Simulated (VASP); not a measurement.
Computed with optB86b-vdW, VASP's PBE PAW potentials (set 64) (plane waves; VASP).

VASP ran on this input.

### INCAR
```
SIGMA = 0.05
ICHARG = 11   # fixed density
AGGAC = 0.0
PARAM2 = 1.0
LASPH = T
LREAL = F   # projection in real space or not
ISMEAR = 0   # Gaussian
SYSTEM = Cr
ENCUT = 520   # plane-wave cut-off (eV)
EDIFF = 1E-7   # SCF stop (eV)
GGA = MK
NELM = 100
LWAVE = F
ALGO = Normal   # blocked Davidson
LORBIT = 11   # lm-projected
PARAM1 = 0.1234
LCHARG = F
LUSE_VDW = T
LMAXMIX = 4
PREC = Accurate
```

**KPOINTS**
```
k-points along high-symmetry lines
15
Line-mode
Reciprocal
  0.000000   0.000000   0.000000 ! GAMMA
  0.000000   0.500000   0.000000 ! X

  0.000000   0.500000   0.000000 ! X
  0.500000   0.500000   0.000000 ! M

  0.500000   0.500000   0.000000 ! M
  0.000000   0.000000   0.000000 ! GAMMA

  0.000000   0.000000   0.000000 ! GAMMA
  0.500000   0.500000   0.500000 ! R

  0.500000   0.500000   0.500000 ! R
  0.000000   0.500000   0.000000 ! X

  0.500000   0.500000   0.500000 ! R
  0.500000   0.500000   0.000000 ! M
```

**POSCAR**
```
Cr
1
    2.8246874934    -0.0000000000    -0.0000000000
    0.0000000000     2.8246874934    -0.0000000000
    0.0000000000     0.0000000000     2.8246874934
Cr
2
Direct
  0.0000000000   0.0000000000   0.0000000000
  0.5000000000   0.5000000000   0.5000000000
```

POTCAR, in this order: Cr_pv (PBE.64 set). Program: vasp_std. Read from the step before: CHGCAR.

What VASP printed:

OUTCAR:
```
 ion  position               nearest neighbor table
   1  0.000  0.000  0.000-   2 2.45   2 2.45   2 2.45   2 2.45   2 2.45   2 2.45   2 2.45   2 2.45
  LATTYP: Found a simple cubic cell.
 ALAT       =     2.8246874934
 Subroutine PRICEL returns following result:
  LATTYP: Found a body centered cubic cell.
 ALAT       =     2.8246874934
 Subroutine GETGRP returns: Found 48 space group operations
The static configuration has the point symmetry O_h .
The dynamic configuration has the point symmetry O_h .
 Subroutine INISYM returns: Found 48 space group operations
   k-points           NKPTS =     90   k-points in BZ     NKDIM =     90   number of bands    NBANDS=     16
   number of dos      NEDOS =    301   number of ions     NIONS =      2
   total plane-waves  NPLWV =  13824
   dimension x,y,z NGX =    24 NGY =   24 NGZ =   24
   dimension x,y,z NGXF=    48 NGYF=   48 NGZF=   48
   ions per type =               2
   PREC   = accura    normal or accurate (medium, high low for compatibility)
   ISTART =      0    job   : 0-new  1-cont  2-samecut
   ICHARG =     11    charge: 1-file 2-atom 10-const
   ISPIN  =      1    spin polarized calculation?
   LNONCOLLINEAR =      F non collinear calculations
   LSORBIT =      F    spin-orbit coupling
   INIWAV =      1    electr: 0-lowe 1-rand  2-diag
   ENCUT  =  520.0 eV  38.22 Ry    6.18 a.u.   5.25  5.25  5.25*2*pi/ulx,y,z
   NELM   =    100;   NELMIN=  2; NELMDL= -5     # of ELM steps
   EDIFF  = 0.1E-06   stopping-criterion for ELM
   LREAL  =      F    real-space projection
   NLSPLINE    = F    spline interpolate recip. space projectors
   LMAXMIX     =    4 max onsite mixed and CHGCAR
   VOSKOWN=      0    Vosko Wilk Nusair interpolation
   EDIFFG = 0.1E-05   stopping-criterion for IOM
   NSW    =      0    number of steps for IOM
   NBLOCK =      1;   KBLOCK =      1    inner block; outer block
   IBRION =     -1    ionic relax: 0-MD 1-quasi-New 2-CG
   NFREE  =      0    steps in history (QN), initial steepest desc. (CG)
   ISIF   =      2    stress and relaxation
   ISYM   =      2    0-nonsym 1-usesym 2-fastsym
   TEIN   =    0.0    initial temperature
   TEBEG  =    0.0;   TEEND  =   0.0 temperature during run
...
```

OSZICAR:
```
       N       E                     dE             d eps       ncg     rms          rms(c)
DAV:   1     0.232796832125E+03    0.23280E+03   -0.14731E+04  2880   0.189E+03
DAV:   2    -0.651499691768E+01   -0.23931E+03   -0.23718E+03  3184   0.498E+02
DAV:   3    -0.135927053835E+02   -0.70777E+01   -0.68965E+01  3680   0.978E+01
DAV:   4    -0.137106231469E+02   -0.11792E+00   -0.11767E+00  3800   0.116E+01
DAV:   5    -0.137134657384E+02   -0.28426E-02   -0.28424E-02  3920   0.125E+00
DAV:   6    -0.137135236273E+02   -0.57889E-04   -0.57890E-04  3784   0.148E-01
DAV:   7    -0.137135244762E+02   -0.84888E-06   -0.84904E-06  3472   0.148E-02
DAV:   8    -0.137135244933E+02   -0.17048E-07   -0.16079E-07  2152   0.174E-03
   1 F= -.13713524E+02 E0= -.13712580E+02  d E =-.188907E-02
```

**OUTCAR**
```
 val. band max:       11.2229713361   @ k =   0.3929   0.3929   0.0000

 cond. band min:      11.2600612956   @ k =   0.1429   0.5000   0.0000



 k-point     1 :       0.0000    0.0000    0.0000
  band No.  band energies     occupation
      1     -32.0724      2.00000
      2     -32.0724      2.00000
      3     -32.0724      2.00000
      4     -31.3904      2.00000
      5     -31.3904      2.00000
      6     -31.3904      2.00000
      7       3.3006      2.00000
      8       6.7524      2.00000
      9       6.7524      2.00000
     10      10.2430      2.00000
     11      10.2430      2.00000
     12      10.2431      2.00000
     13      12.3786      0.00000
     14      12.3786      0.00000
     15      13.7173      0.00000
     16      13.7174      0.00000

 k-point     2 :       0.0000    0.0357    0.0000
  band No.  band energies     occupation
      1     -32.0726      2.00000
      2     -32.0701      2.00000
      3     -32.0701      2.00000
      4     -31.3950      2.00000
      5     -31.3924      2.00000
      6     -31.3924      2.00000
      7       3.3295      2.00000
      8       6.7673      2.00000
      9       6.7697      2.00000
     10      10.2416      2.00000
     11      10.2416      2.00000
     12      10.2528      2.00000
     13      12.3578      0.00000
     14      12.3864      0.00000
     15      13.6783      0.00000
     16      13.6783      0.00000

 k-point     3 :       0.0000    0.0714    0.0000
  band No.  band energies     occupation
      1     -32.0731      2.00000
      2     -32.0633      2.00000
      3     -32.0633      2.00000
      4     -31.4088      2.00000
      5     -31.3984      2.00000
      6     -31.3984      2.00000
      7       3.4159      2.00000
      8       6.8120      2.00000
      9       6.8207      2.00000
     10      10.2377      2.00000
     11      10.2377      2.00000
     12      10.2822      2.00000
     13      12.2960      0.00000
     14      12.4099      0.00000
...
```

The density is held fixed in this step, so its total energy and stress have no physical meaning.

This is bcc Cr in the two-atom cubic cell that could hold antiferromagnetic order, run here without magnetism. It is a metal: band 13 is filled at some k-points and empty at others, so the printed band edges are no gap. It was relaxed first, which changed the volume by -6 %. The run is not spin-polarised, so no magnetic state was tried.
